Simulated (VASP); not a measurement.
VASP input:

File POSCAR:
```
K2S
1
    0.0000000000     3.7791000000     3.7791000000
    3.7791000000     0.0000000000     3.7791000000
    3.7791000000     3.7791000000     0.0000000000
K S
2 1
Direct
  0.2407385356   0.2592614644   0.2724921278
  0.7500000000   0.7500000000   0.7500000000
  0.0000000000   0.0000000000   0.0000000000
```

KPOINTS:
```
Automatic mesh
0
Gamma
4 4 4
0 0 0
```

INCAR:
```
SYSTEM = K2S
PREC = Accurate
ENCUT = 400
EDIFF = 1E-6
NELM = 100
ALGO = Normal
LREAL = .FALSE.
LASPH = .TRUE.
ISMEAR = 0
SIGMA = 0.05
GGA = PE
LWAVE = .FALSE.
LCHARG = .FALSE.
ISIF = 2
IBRION = 2
NSW = 2
EDIFFG = -0.01
```

POTCAR, in this order: K_sv S (PBE.64 set). Program: vasp_std.

Task: What happens when VASP runs on this input?

Result: There is a fault: NSW is too small for the relaxation to finish. Convergence was not reached. Against the sound run, the energy per atom (σ→0) goes up by 0.003 eV/atom; the pressure rises by 0.04 GPa; the band gap falls by 0.01 eV.

standard output:
```
 POSCAR found type information on POSCAR K S
 POSCAR found :  2 types and       3 ions
 Reading from existing POTCAR
 Reading from existing POTCAR
 LDA part: xc-table for (Slater+PW92), standard interpolation
 POSCAR, INCAR and KPOINTS ok, starting setup
 WAVECAR not read
 entering main loop
       N       E                     dE             d eps       ncg     rms          rms(c)
DAV:   1     0.131930301666E+03    0.13193E+03   -0.97800E+03  1152   0.105E+03
DAV:   2    -0.764519363036E+00   -0.13269E+03   -0.13080E+03  1352   0.299E+02
DAV:   3    -0.106586468752E+02   -0.98941E+01   -0.98780E+01  2232   0.646E+01
DAV:   4    -0.108653843542E+02   -0.20674E+00   -0.20670E+00  1584   0.876E+00
DAV:   5    -0.108755501710E+02   -0.10166E-01   -0.10166E-01  1928   0.123E+00    0.502E+00
DAV:   6    -0.946624445961E+01    0.14093E+01   -0.43860E+00  1520   0.858E+00    0.438E+00
DAV:   7    -0.938474460469E+01    0.81500E-01   -0.10735E+00  1448   0.374E+00    0.345E+00
DAV:   8    -0.940247468929E+01   -0.17730E-01   -0.23358E-01  1224   0.204E+00    0.619E-01
DAV:   9    -0.939533771881E+01    0.71370E-02   -0.70938E-02  1488   0.866E-01    0.558E-01
DAV:  10    -0.940091555114E+01   -0.55778E-02   -0.77726E-03  1160   0.401E-01    0.775E-02
DAV:  11    -0.940114637237E+01   -0.23082E-03   -0.22294E-03  1560   0.161E-01    0.461E-02
DAV:  12    -0.940144903979E+01   -0.30267E-03   -0.88022E-04  1152   0.109E-01    0.421E-02
DAV:  13    -0.940145281145E+01   -0.37717E-05   -0.74167E-05  1624   0.292E-02    0.143E-02
DAV:  14    -0.940145251660E+01    0.29485E-06   -0.92226E-06  1168   0.114E-02
   1 F= -.94014525E+01 E0= -.94014525E+01  d E =-.940145E+01
 bond charge predicted
       N       E                     dE             d eps       ncg     rms          rms(c)
DAV:   1    -0.940322336951E+01   -0.17706E-02   -0.26924E-01  1152   0.355E+00    0.139E-01
DAV:   2    -0.940390496156E+01   -0.68159E-03   -0.75427E-03  1568   0.754E-01    0.588E-02
DAV:   3    -0.940390501218E+01   -0.50615E-07   -0.28993E-04  1904   0.949E-02    0.432E-02
DAV:   4    -0.940389827199E+01    0.67402E-05   -0.27944E-05  1592   0.381E-02    0.215E-02
DAV:   5    -0.940389853753E+01   -0.26554E-06   -0.72858E-06  1584   0.198E-02
   2 F= -.94038985E+01 E0= -.94038985E+01  d E =-.244602E-02
 ZBRENT: can't locate minimum, use default step
 trial-energy change:   -0.002446  1 .order   -0.002438   -0.002589   -0.002286
```

### OUTCAR
```
------------------------ aborting loop because EDIFF is reached ----------------------------------------
  FORCE on cell =-STRESS in cart. coord.  units (eV):
  Direction    XX          YY          ZZ          XY          YZ          ZX
  --------------------------------------------------------------------------------------
  Total       -0.3814879     -0.3871823     -0.3882592      0.0072406     -0.0909957     -0.0381839
  in kB       -5.6623435     -5.7468643     -5.7628490      0.1074708     -1.3506293     -0.5667552
  external PRESSURE =      -5.7240189 kB  Pullay stress =       0.0000000 kB
  volume of cell :      107.94
      direct lattice vectors                 reciprocal lattice vectors
     0.000000000  3.779100000  3.779100000    -0.132306634  0.132306634  0.132306634
     3.779100000  0.000000000  3.779100000     0.132306634 -0.132306634  0.132306634
     3.779100000  3.779100000  0.000000000     0.132306634  0.132306634 -0.132306634
  FREE ENERGIE OF THE ION-ELECTRON SYSTEM (eV)
  ---------------------------------------------------
  free  energy   TOTEN  =        -9.4038985375 eV

  energy  without entropy=       -9.4038985375  energy(sigma->0) =       -9.40389854
```
(Selected blocks of OUTCAR.)

To mend it, set NSW = 40.

The mended run (PBE GGA, plane waves, VASP's PBE PAW potentials (set 64)) converges, and its OSZICAR ends with
```
   7 F= -.94135588E+01 E0= -.94135588E+01  d E =-.331827E-03
```

The compound is K2S in the antifluorite structure. In the starting cell atoms are displaced from their ideal sites.
